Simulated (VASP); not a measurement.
Method: PBE GGA, VASP's PBE PAW potentials (set 64) (plane waves; VASP).

The input files of a VASP run:

INCAR:
```
# general
SYSTEM   =  C32NSi31
PREC     =  Normal
ENCUT    =  400
LREAL    =  Auto
LASPH    =  .True.
ISYM     =  0
NELECT   =  255.0

# electronic loop
EDIFF    =  1E-5
NELM     =  100
NELMIN   =  4
ALGO     =  Fast

# smearing
ISMEAR   =  0
SIGMA    =  0.05

# functional
GGA      =  PE

# spin
ISPIN    =  2
MAGMOM   =  64*0.0156
NUPDOWN  =  1

# ions
IBRION   =  2
NSW      =  60
ISIF     =  2
EDIFFG   =  -0.03

# output
LWAVE    =  .False.
LCHARG   =  .False.
LORBIT   =  10
```

File KPOINTS:
```
K-points
0
gamma
1 1 1
0 0 0
```

File POSCAR:
```
C32NSi31
1
    8.7583314355     0.0000000000     0.0000000000
    0.0000000000     8.7583314355    -0.0000000000
   -0.0000000000    -0.0000000000     8.7583314355
Si C N
31 32 1
Direct
  0.5000000000   0.0000000000   0.0000000000
  0.7500000000   0.2500000000   0.0000000000
  0.7500000000   0.0000000000   0.2500000000
  0.0000000000   0.0000000000   0.0000000000
  0.2500000000   0.2500000000   0.0000000000
  0.5000000000   0.5000000000   0.0000000000
  0.7500000000   0.7500000000   0.0000000000
  0.2500000000   0.0000000000   0.2500000000
  0.5023210000   0.2556390000   0.2515680000
  0.7443200000   0.4950950000   0.2507830000
  0.5000000000   0.0000000000   0.5000000000
  0.7451240000   0.2475020000   0.4952490000
  0.7500000000   0.0000000000   0.7500000000
  0.0000000000   0.5000000000   0.0000000000
  0.2500000000   0.7500000000   0.0000000000
  0.0000000000   0.2500000000   0.2500000000
  0.2495340000   0.5005020000   0.2508780000
  0.5017060000   0.7554790000   0.2524830000
  0.0000000000   0.0000000000   0.5000000000
  0.2445250000   0.2455440000   0.4970800000
  0.7537180000   0.7494700000   0.5012080000
  0.2500000000   0.0000000000   0.7500000000
  0.5046120000   0.2502240000   0.7550110000
  0.7477730000   0.4970010000   0.7488680000
  0.0000000000   0.7500000000   0.2500000000
  0.0000000000   0.5000000000   0.5000000000
  0.2467700000   0.7485650000   0.4992440000
  0.0000000000   0.2500000000   0.7500000000
  0.2448210000   0.4976280000   0.7448060000
  0.5043120000   0.7546730000   0.7494530000
  0.0000000000   0.7500000000   0.7500000000
  0.6250000000   0.1250000000   0.1250000000
  0.8750000000   0.3750000000   0.1250000000
  0.8750000000   0.1250000000   0.3750000000
  0.1250000000   0.1250000000   0.1250000000
  0.3750000000   0.3750000000   0.1250000000
  0.6250000000   0.6250000000   0.1250000000
  0.8750000000   0.8750000000   0.1250000000
  0.3750000000   0.1250000000   0.3750000000
  0.6194760000   0.3708670000   0.3766670000
  0.8750000000   0.6250000000   0.3750000000
  0.6250000000   0.1250000000   0.6250000000
  0.8750000000   0.3750000000   0.6250000000
  0.8750000000   0.1250000000   0.8750000000
  0.1250000000   0.6250000000   0.1250000000
  0.3750000000   0.8750000000   0.1250000000
  0.1250000000   0.3750000000   0.3750000000
  0.3696710000   0.6215410000   0.3722810000
  0.6250000000   0.8750000000   0.3750000000
  0.1250000000   0.1250000000   0.6250000000
  0.3790660000   0.3693880000   0.6206950000
  0.6282760000   0.6215820000   0.6243370000
  0.8750000000   0.8750000000   0.6250000000
  0.3750000000   0.1250000000   0.8750000000
  0.6250000000   0.3750000000   0.8750000000
  0.8750000000   0.6250000000   0.8750000000
  0.1250000000   0.8750000000   0.3750000000
  0.1250000000   0.6250000000   0.6250000000
  0.3750000000   0.8750000000   0.6250000000
  0.1250000000   0.3750000000   0.8750000000
  0.3750000000   0.6250000000   0.8750000000
  0.6250000000   0.8750000000   0.8750000000
  0.1250000000   0.8750000000   0.8750000000
  0.4976020000   0.5004570000   0.4955750000
```

POTCAR, in this order: Si C N (PBE.64 set). Program: vasp_gam.

Output of the run:

File OSZICAR:
```
...
RMM:   6    -0.491289380831E+03   -0.35636E-03   -0.58042E-03   652   0.188E-01    0.118E-01
RMM:   7    -0.491289599037E+03   -0.21821E-03   -0.16482E-03   690   0.936E-02    0.450E-02
RMM:   8    -0.491289590312E+03    0.87251E-05   -0.30946E-04   643   0.426E-02    0.311E-02
RMM:   9    -0.491289599115E+03   -0.88025E-05   -0.13296E-04   646   0.256E-02    0.134E-02
RMM:  10    -0.491289599231E+03   -0.11571E-06   -0.23181E-05   410   0.121E-02
   2 F= -.49128960E+03 E0= -.49127919E+03  d E =-.850326E+00  mag=     1.0000
       N       E                     dE             d eps       ncg     rms          rms(c)
DAV:   1    -0.491414914013E+03   -0.12531E+00   -0.13576E+01   656   0.943E+00    0.112E+00
RMM:   2    -0.491440872558E+03   -0.25959E-01   -0.38798E-01   640   0.157E+00    0.582E-01
RMM:   3    -0.491440464415E+03    0.40814E-03   -0.54511E-02   646   0.589E-01    0.288E-01
RMM:   4    -0.491440514993E+03   -0.50578E-04   -0.12221E-02   646   0.253E-01    0.103E-01
RMM:   5    -0.491440750471E+03   -0.23548E-03   -0.25560E-03   693   0.111E-01    0.650E-02
RMM:   6    -0.491440776808E+03   -0.26337E-04   -0.39836E-04   652   0.495E-02    0.324E-02
RMM:   7    -0.491440787058E+03   -0.10250E-04   -0.10970E-04   662   0.237E-02    0.136E-02
RMM:   8    -0.491440787837E+03   -0.77995E-06   -0.20536E-05   404   0.111E-02
   3 F= -.49144079E+03 E0= -.49142580E+03  d E =-.100151E+01  mag=     1.0000
       N       E                     dE             d eps       ncg     rms          rms(c)
DAV:   1    -0.491779676132E+03   -0.33889E+00   -0.50797E+01   640   0.185E+01    0.209E+00
RMM:   2    -0.491850396135E+03   -0.70720E-01   -0.11499E+00   640   0.259E+00    0.106E+00
RMM:   3    -0.491848587916E+03    0.18082E-02   -0.15683E-01   648   0.930E-01    0.626E-01
RMM:   4    -0.491848170080E+03    0.41784E-03   -0.38985E-02   655   0.407E-01    0.254E-01
RMM:   5    -0.491848783459E+03   -0.61338E-03   -0.71404E-03   688   0.180E-01    0.112E-01
RMM:   6    -0.491848840883E+03   -0.57424E-04   -0.10465E-03   661   0.794E-02    0.436E-02
RMM:   7    -0.491848877585E+03   -0.36702E-04   -0.26058E-04   677   0.373E-02    0.185E-02
RMM:   8    -0.491848879303E+03   -0.17183E-05   -0.46316E-05   501   0.160E-02
   4 F= -.49184888E+03 E0= -.49183885E+03  d E =-.408091E+00  mag=     1.0000
       N       E                     dE             d eps       ncg     rms          rms(c)
DAV:   1    -0.491889461939E+03   -0.40584E-01   -0.13907E+01   640   0.964E+00    0.100E+00
RMM:   2    -0.491907092675E+03   -0.17631E-01   -0.29942E-01   640   0.132E+00    0.536E-01
RMM:   3    -0.491906339787E+03    0.75289E-03   -0.41208E-02   647   0.473E-01    0.280E-01
RMM:   4    -0.491906527383E+03   -0.18760E-03   -0.11027E-02   658   0.212E-01    0.956E-02
RMM:   5    -0.491906655405E+03   -0.12802E-03   -0.18498E-03   684   0.914E-02    0.558E-02
RMM:   6    -0.491906666346E+03   -0.10942E-04   -0.30244E-04   662   0.407E-02    0.239E-02
RMM:   7    -0.491906675256E+03   -0.89101E-05   -0.69093E-05   549   0.188E-02
   5 F= -.49190668E+03 E0= -.49189888E+03  d E =-.465887E+00  mag=     1.0000
       N       E                     dE             d eps       ncg     rms          rms(c)
DAV:   1    -0.491962200968E+03   -0.55535E-01   -0.46512E+01   640   0.179E+01    0.185E+00
RMM:   2    -0.492020176038E+03   -0.57975E-01   -0.10731E+00   640   0.254E+00    0.959E-01
RMM:   3    -0.492014416762E+03    0.57593E-02   -0.15180E-01   649   0.924E-01    0.505E-01
RMM:   4    -0.492014184289E+03    0.23247E-03   -0.36962E-02   649   0.401E-01    0.177E-01
RMM:   5    -0.492014677580E+03   -0.49329E-03   -0.67754E-03   686   0.176E-01    0.109E-01
RMM:   6    -0.492014729261E+03   -0.51681E-04   -0.11594E-03   663   0.784E-02    0.487E-02
RMM:   7    -0.492014756828E+03   -0.27567E-04   -0.25667E-04   673   0.365E-02    0.226E-02
RMM:   8    -0.492014759194E+03   -0.23660E-05   -0.49202E-05   499   0.162E-02
   6 F= -.49201476E+03 E0= -.49200605E+03  d E =-.108084E+00  mag=     1.0000
       N       E                     dE             d eps       ncg     rms          rms(c)
DAV:   1    -0.492034173815E+03   -0.19417E-01   -0.40130E+00   656   0.526E+00    0.514E-01
RMM:   2    -0.492038356778E+03   -0.41830E-02   -0.86604E-02   640   0.712E-01    0.277E-01
RMM:   3    -0.492037787872E+03    0.56891E-03   -0.12705E-02   646   0.265E-01    0.133E-01
RMM:   4    -0.492037869998E+03   -0.82127E-04   -0.33241E-03   650   0.118E-01    0.494E-02
RMM:   5    -0.492037907996E+03   -0.37998E-04   -0.59736E-04   677   0.518E-02    0.318E-02
RMM:   6    -0.492037913961E+03   -0.59649E-05   -0.11116E-04   630   0.234E-02    0.143E-02
RMM:   7    -0.492037916660E+03   -0.26994E-05   -0.21875E-05   413   0.107E-02
   7 F= -.49203792E+03 E0= -.49202952E+03  d E =-.131241E+00  mag=     1.0000
       N       E                     dE             d eps       ncg     rms          rms(c)
DAV:   1    -0.492055394734E+03   -0.17481E-01   -0.42271E+00   688   0.551E+00    0.599E-01
RMM:   2    -0.492062389630E+03   -0.69949E-02   -0.11387E-01   640   0.833E-01    0.278E-01
RMM:   3    -0.492062161216E+03    0.22841E-03   -0.16961E-02   643   0.321E-01    0.142E-01
RMM:   4    -0.492062115468E+03    0.45748E-04   -0.38101E-03   646   0.138E-01    0.484E-02
RMM:   5    -0.492062181100E+03   -0.65632E-04   -0.74120E-04   691   0.611E-02    0.307E-02
RMM:   6    -0.492062185933E+03   -0.48327E-05   -0.11994E-04   655   0.268E-02    0.144E-02
RMM:   7    -0.492062189073E+03   -0.31396E-05   -0.27448E-05   429   0.127E-02
   8 F= -.49206219E+03 E0= -.49205105E+03  d E =-.242724E-01  mag=     1.0000
       N       E                     dE             d eps       ncg     rms          rms(c)
DAV:   1    -0.492062420834E+03   -0.23490E-03   -0.44597E-02   752   0.566E-01    0.620E-02
RMM:   2    -0.492062496231E+03   -0.75397E-04   -0.12275E-03   640   0.855E-02    0.293E-02
RMM:   3    -0.492062493678E+03    0.25537E-05   -0.18909E-04   647   0.331E-02    0.150E-02
RMM:   4    -0.492062493013E+03    0.66453E-06   -0.43049E-05   492   0.145E-02
   9 F= -.49206249E+03 E0= -.49205167E+03  d E =-.245764E-01  mag=     1.0000
       N       E                     dE             d eps       ncg     rms          rms(c)
DAV:   1    -0.492066623964E+03   -0.41303E-02   -0.92453E-01   688   0.258E+00    0.277E-01
RMM:   2    -0.492067887248E+03   -0.12633E-02   -0.21891E-02   640   0.367E-01    0.127E-01
RMM:   3    -0.492067803935E+03    0.83313E-04   -0.33168E-03   641   0.143E-01    0.617E-02
RMM:   4    -0.492067802843E+03    0.10926E-05   -0.76576E-04   645   0.619E-02    0.212E-02
RMM:   5    -0.492067816981E+03   -0.14139E-04   -0.15381E-04   681   0.273E-02    0.135E-02
RMM:   6    -0.492067818086E+03   -0.11051E-05   -0.23184E-05   407   0.119E-02
  10 F= -.49206782E+03 E0= -.49205543E+03  d E =-.532507E-02  mag=     1.0000
       N       E                     dE             d eps       ncg     rms          rms(c)
DAV:   1    -0.492067820340E+03   -0.33582E-05   -0.49086E-04   752   0.598E-02    0.663E-03
RMM:   2    -0.492067821062E+03   -0.72201E-06   -0.11542E-05   383   0.828E-03    0.332E-03
RMM:   3    -0.492067820977E+03    0.84539E-07   -0.13827E-06   366   0.296E-03    0.185E-03
RMM:   4    -0.492067820912E+03    0.65160E-07   -0.50763E-08   122   0.136E-03
  11 F= -.49206782E+03 E0= -.49205547E+03  d E =-.532790E-02  mag=     1.0000
       N       E                     dE             d eps       ncg     rms          rms(c)
DAV:   1    -0.492068760102E+03   -0.93912E-03   -0.14035E-01   680   0.100E+00    0.105E-01
RMM:   2    -0.492068916769E+03   -0.15667E-03   -0.31289E-03   640   0.139E-01    0.510E-02
RMM:   3    -0.492068900194E+03    0.16575E-04   -0.53553E-04   646   0.544E-02    0.244E-02
RMM:   4    -0.492068903915E+03   -0.37213E-05   -0.13565E-04   658   0.242E-02    0.994E-03
RMM:   5    -0.492068905454E+03   -0.15382E-05   -0.20644E-05   410   0.106E-02
  12 F= -.49206891E+03 E0= -.49205592E+03  d E =-.108454E-02  mag=     1.0000
```

File OUTCAR:
```
------------------------ aborting loop because EDIFF is reached ----------------------------------------
  FORCE on cell =-STRESS in cart. coord.  units (eV):
  Direction    XX          YY          ZZ          XY          YZ          ZX
  --------------------------------------------------------------------------------------
  Total      -39.4736323    -39.4625870    -39.4647192     -1.7055392     -1.7149179     -1.6913540
  in kB      -94.1355243    -94.1091839    -94.1142687     -4.0673183     -4.0896843     -4.0334898
  external PRESSURE =     -94.1196590 kB  Pullay stress =       0.0000000 kB
  volume of cell :      671.84
      direct lattice vectors                 reciprocal lattice vectors
     8.758331436  0.000000000  0.000000000     0.114176999  0.000000000  0.000000000
     0.000000000  8.758331436  0.000000000     0.000000000  0.114176999  0.000000000
     0.000000000  0.000000000  8.758331436     0.000000000  0.000000000  0.114176999
  FREE ENERGIE OF THE ION-ELECTRON SYSTEM (eV)
  ---------------------------------------------------
  free  energy   TOTEN  =      -492.0689054536 eV

  energy  without entropy=     -492.0429440296  energy(sigma->0) =     -492.05592474

 total charge

# of ion       s       p       d       tot
------------------------------------------
    1        0.693   0.927   0.000   1.620
    2        0.696   0.956   0.000   1.652
    3        0.696   0.956   0.000   1.652
    4        0.696   0.955   0.000   1.652
    5        0.696   0.956   0.000   1.653
    6        0.695   0.956   0.000   1.651
    7        0.696   0.956   0.000   1.652
    8        0.696   0.957   0.000   1.653
    9        0.698   0.949   0.000   1.647
   10        0.697   0.948   0.000   1.645
   11        0.695   0.956   0.000   1.651
   12        0.697   0.948   0.000   1.645
   13        0.696   0.956   0.000   1.653
   14        0.693   0.927   0.000   1.620
   15        0.696   0.956   0.000   1.652
   16        0.696   0.956   0.000   1.653
   17        0.698   0.949   0.000   1.647
   18        0.697   0.948   0.000   1.645
   19        0.693   0.927   0.000   1.620
   20        0.698   0.949   0.000   1.647
   21        0.697   0.949   0.000   1.646
   22        0.696   0.956   0.000   1.652
   23        0.697   0.948   0.000   1.645
   24        0.697   0.949   0.000   1.646
   25        0.696   0.956   0.000   1.652
   26        0.695   0.956   0.000   1.651
   27        0.697   0.948   0.000   1.646
   28        0.696   0.956   0.000   1.652
   29        0.697   0.948   0.000   1.645
   30        0.697   0.949   0.000   1.647
   31        0.696   0.956   0.000   1.653
   32        0.830   1.688   0.000   2.518
   33        0.830   1.686   0.000   2.516
   34        0.830   1.686   0.000   2.516
   35        0.829   1.699   0.000   2.528
   36        0.833   1.713   0.000   2.546
   37        0.833   1.714   0.000   2.547
   38        0.829   1.700   0.000   2.529
   39        0.833   1.713   0.000   2.546
   40        0.818   1.560   0.000   2.378
   41        0.833   1.714   0.000   2.547
   42        0.833   1.714   0.000   2.547
   43        0.833   1.714   0.000   2.547
   44        0.829   1.700   0.000   2.529
   45        0.830   1.688   0.000   2.518
   46        0.830   1.686   0.000   2.516
   47        0.833   1.713   0.000   2.546
   48        0.818   1.559   0.000   2.377
   49        0.833   1.713   0.000   2.546
   50        0.830   1.688   0.000   2.518
   51        0.818   1.559   0.000   2.377
   52        0.820   1.556   0.000   2.375
   53        0.830   1.690   0.000   2.519
   54        0.830   1.686   0.000   2.516
   55        0.833   1.713   0.000   2.546
   56        0.830   1.689   0.000   2.519
   57        0.830   1.686   0.000   2.516
   58        0.833   1.714   0.000   2.547
   59        0.833   1.714   0.000   2.547
   60        0.830   1.686   0.000   2.515
   61        0.833   1.713   0.000   2.546
   62        0.830   1.689   0.000   2.519
   63        0.829   1.700   0.000   2.530
   64        1.212   2.282   0.000   3.495
--------------------------------------------------
tot         49.344  85.585   0.000 134.929

 magnetization (x)

# of ion       s       p       d       tot
------------------------------------------
    1       -0.001   0.000   0.000  -0.000
    2       -0.001   0.001   0.000   0.000
    3       -0.001   0.001   0.000   0.000
    4       -0.001   0.001   0.000   0.000
    5       -0.001   0.001   0.000   0.000
    6       -0.001   0.001   0.000   0.000
    7       -0.001   0.001   0.000   0.001
    8       -0.001   0.001   0.000   0.000
    9       -0.001  -0.000   0.000  -0.001
   10       -0.001   0.001   0.000  -0.000
   11       -0.001   0.001   0.000   0.000
   12       -0.001   0.001   0.000  -0.000
   13       -0.001   0.001   0.000   0.001
   14       -0.001   0.000   0.000  -0.000
   15       -0.001   0.001   0.000   0.000
   16       -0.001   0.001   0.000   0.000
   17       -0.001  -0.000   0.000  -0.001
...
```
(Selected blocks of OUTCAR.)

File CONTCAR:
```
C32NSi31
   1.00000000000000
     8.7583314355000006    0.0000000000000000    0.0000000000000000
     0.0000000000000000    8.7583314355000006    0.0000000000000000
     0.0000000000000000    0.0000000000000000    8.7583314355000006
  Si              C               N
    31    32     1
Direct
     0.4997705789177838    0.9995870942926353    0.9996300801527523
     0.7494095087988443    0.2496952736475872    0.0003501964038169
     0.7493307063957562    0.0002793385864482    0.2498158636597725
     0.9996366028435005    0.9995083730817367    0.9996024905916900
     0.2495593842567483    0.2496725028706599    0.9987235627324276
     0.4995642360705844    0.4995656825533088    0.9994549311049928
     0.7495140346077453    0.7495175102752232    0.9989621826228221
     0.2495596681940245    0.9986589162217172    0.2496448746784751
     0.4957489533199678    0.2522908260872682    0.2522773553384304
     0.7463128022089452    0.5032942731465966    0.2527388052146727
     0.4995932816318873    0.9993497789195972    0.4996174704486785
     0.7463185111469756    0.2525322535611098    0.5034356723986003
     0.7496326068538391    0.9988348464088276    0.7496235807604363
     0.9994634435648012    0.4996870281425752    0.9995749301158235
     0.2497796661144620    0.7493488483330141    0.0000741991898069
     0.9985816702292316    0.2496306233777562    0.2497073416320535
     0.2521179321761404    0.4959119634785983    0.2521208014610242
     0.5032437837363538    0.7465314263690623    0.2525619742042266
     0.9995252725306045    0.9994380119471711    0.4997719113228157
     0.2522005828773756    0.2520667178563165    0.4958651039609580
     0.7470804041163238    0.7468493374596783    0.4962152070670490
     0.2498130315302316    0.0000533397297478    0.7494310767321331
     0.5033659385609389    0.2523642526119043    0.7466085008446198
     0.7469997623043926    0.4960877319877087    0.7469277869019726
     0.0001384454673979    0.7493224365371914    0.2496480891544934
     0.9994656531649706    0.4994040459448065    0.4995468564040594
     0.2524521135162747    0.7464582989527688    0.5031934457202313
     0.0001281768234869    0.2495674339345793    0.7493934943757606
     0.2526081829759375    0.5031027431503046    0.7463657235851627
     0.4962580979858597    0.7468253796129440    0.7468057442771322
     0.9990128284062351    0.7494084936079248    0.7495814646501612
     0.6245171057939586    0.1276679097221137    0.1276872808109163
     0.8721076909849393    0.3754391160230652    0.1277962946356031
     0.8721741122161640    0.1276868096707550    0.3755260565502796
     0.1250333229165800    0.1250506582808723    0.1251036549379599
     0.3746675930791670    0.3748358433933831    0.1242046522897236
     0.6250340341992396    0.6251381363867583    0.1243911523672596
     0.8749042654534862    0.8749607182225746    0.1251416603466604
     0.3747418729843134    0.1241345179451126    0.3747070045854979
     0.6099338215677046    0.3892807355292602    0.3893571902897556
     0.8754512314328911    0.6249634111322732    0.3748143855220717
     0.6251467647124718    0.1241781903937776    0.6252848044135704
     0.8753886448976943    0.3746850872382518    0.6251009373392780
     0.8749618376938596    0.1250580304446207    0.8750601634549288
     0.1275372712641100    0.6246351834811125    0.1274213443448144
     0.3753136866124053    0.8722388400747838    0.1276074392318018
     0.1243457072227724    0.3746694801660241    0.3747289984829546
     0.3890254749292159    0.6103241588589220    0.3891222759227048
     0.6251955485877735    0.8753191356887706    0.3749310374164370
     0.1275971052897709    0.1274129561900790    0.6247003535352079
     0.3892308268661813    0.3890094625463181    0.6102755683771696
     0.6114160745750837    0.6112465251301856    0.6113328968050573
     0.8726116011597250    0.8723951022572738    0.6248137215981012
     0.3753707793711979    0.1276089124047795    0.8723558719201654
     0.6251673188282008    0.3747795793095597    0.8755010703520426
     0.8725116754934926    0.6245971365020602    0.8725485899762836
     0.1275630884299979    0.8721605947198924    0.3752685951975164
     0.1243781548783878    0.6249683551330955    0.6250938809123290
     0.3748462909369643    0.8752486932013469    0.6250683308303356
     0.1275533144766844    0.3753021758728213    0.8722021469563456
     0.3748997807896350    0.6250094177748414    0.8752235785282352
     0.6246882158567070    0.8724789000944724    0.8725436248151528
     0.1251972451562648    0.8748535263968744    0.8749593529554620
     0.4989296800153381    0.4989749171271899    0.4990413665913174
```

At this cut-off the stress carries a Pulay error, which pulls relaxed volumes low. The cell is charged, with a uniform compensating background, so the total energy and the large negative pressure carry a part that comes from the net charge and its background: the pressure isn't that of a real crystal with this defect. The supercell is sampled at Γ alone, which is coarse: total energies, pressure and levels can be off, energies of defects by several tenths of an eV.

The cell is a supercell with a defect, built from SiC (zinc blende): N_Si, charge +2. Nitrogen on a silicon site has one electron to give, so the second one is taken from the valence band: the unpaired spin is spread over the carbon atoms of the whole cell, with almost none on nitrogen. This is a host hole beside the defect, not a localised +2 state of it.
